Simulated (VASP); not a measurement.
The cell holds one CaO (rock salt) (110) slab, with vacuum along c, ions free to move until forces fall under 0.03 eV/Å, no reconstruction beyond this cell, dipole correction on. Ionisation potential and electron affinity count from the cell's own band edges, surface states included.

Data:

```yaml
crystal:
  lattice:
    - [3.42189, 0.00000, 0.00000]
    - [0.00000, 4.83928, 0.00000]
    - [0.00000, 0.00000, 32.20078]
  atoms:
    - { symbol: Ca, position: [0.00000, 0.00000, 0.26370] }
    - { symbol: Ca, position: [0.50000, 0.50000, 0.31103] }
    - { symbol: Ca, position: [0.00000, 0.00000, 0.36760] }
    - { symbol: Ca, position: [0.50000, 0.50000, 0.41956] }
    - { symbol: Ca, position: [0.00000, 0.00000, 0.47366] }
    - { symbol: Ca, position: [0.50000, 0.50000, 0.52634] }
    - { symbol: Ca, position: [0.00000, 0.00000, 0.58044] }
    - { symbol: Ca, position: [0.50000, 0.50000, 0.63240] }
    - { symbol: Ca, position: [0.00000, 0.00000, 0.68897] }
    - { symbol: Ca, position: [0.50000, 0.50000, 0.73630] }
    - { symbol: O, position: [0.50000, 0.00000, 0.31054] }
    - { symbol: O, position: [0.00000, 0.50000, 0.26458] }
    - { symbol: O, position: [0.50000, 0.00000, 0.41926] }
    - { symbol: O, position: [0.00000, 0.50000, 0.36804] }
    - { symbol: O, position: [0.50000, 0.00000, 0.52615] }
    - { symbol: O, position: [0.00000, 0.50000, 0.47385] }
    - { symbol: O, position: [0.50000, 0.00000, 0.63196] }
    - { symbol: O, position: [0.00000, 0.50000, 0.58074] }
    - { symbol: O, position: [0.50000, 0.00000, 0.73542] }
    - { symbol: O, position: [0.00000, 0.50000, 0.68946] }
```

Computed with PBE GGA, VASP's PBE PAW potentials (set 64) (plane waves; VASP). Settings: 450 eV cut-off, 6×4×1 Γ-centred mesh, Gaussian smearing of 0.050 eV, potentials Ca_sv O.

Slab and bulk use different k-meshes, so the surface energy is good to a few per cent at best.

The surface energy is 1.46 J/m². The ionisation potential is 3.66 eV, the electron affinity comes out as 1.43 eV and the band gap (on the k-mesh) comes out as 2.23 eV.

The cell is a thin slab with vacuum, built from CaO (rock salt): (110) face.
